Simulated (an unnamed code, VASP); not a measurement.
One calculation of TaSeF, two programs

```
Ta Se F
1.0
     3.66980    0.00000    0.00000
     0.00000    3.66980    0.00000
     0.00000    0.00000    4.14531
Ta Se F
1 1 1
Direct
  0.00000 0.00000 0.50000
  0.50000 0.50000 0.50000
  0.00000 0.00000 0.00000
```

The cell was built by a generator and needn't be a form met in nature.

Alike in both runs: task relaxation of cell and atoms; functional PBE; k mesh 5 × 5 × 5; occupations fermi-dirac, width 0.05 eV; no spin polarisation.

|  | VASP | unnamed code |
| --- | --- | --- |
| version | VASP 6.6.1 | unnamed code |
| potentials or method | VASP PAW PBE potentials, release 64 (Ta_pv, Se, F) | unnamed-code PAW |
| plane-wave cutoff (eV) | 600 | 420 |
| valence electrons in the cell | 24 | 36 |

|  | VASP | unnamed code | unnamed code less VASP |
| --- | --- | --- | --- |
| gap on the k mesh at the Fermi level, each at its own relaxed structure (eV) | none | none | - |
| relaxed volume (Å³/atom) | 18.59 | 18.58 | -0.017 |
| relaxed cell length with the largest relative difference (Å) | 4.159 | 4.156 | -0.0024 |

A gap of «none» marks a metal or a gap that the smearing closes. The two sets of potentials don't hold the same shells in valence.

Caveats: the plane-wave basis is chosen anew once the cell has moved, so the energies of steps on either side of that aren't comparable (unnamed code). The runs have no spin-orbit coupling, so splittings on Ta are missing.

Cost of the runs:

- unnamed code: 3.9 s of wall time on 2 threads of an Arm Neoverse V2, started by `dft run input.yaml --threads 2 --pin off --max-ram 5632MiB --backend cpu --events-out ev --progress --plain --runs-dir out`.

Each run was timed once on a host shared with other jobs, which can slow it. The unnamed code's time covers its whole relaxation, of 5 steps. The unnamed code was a development build.
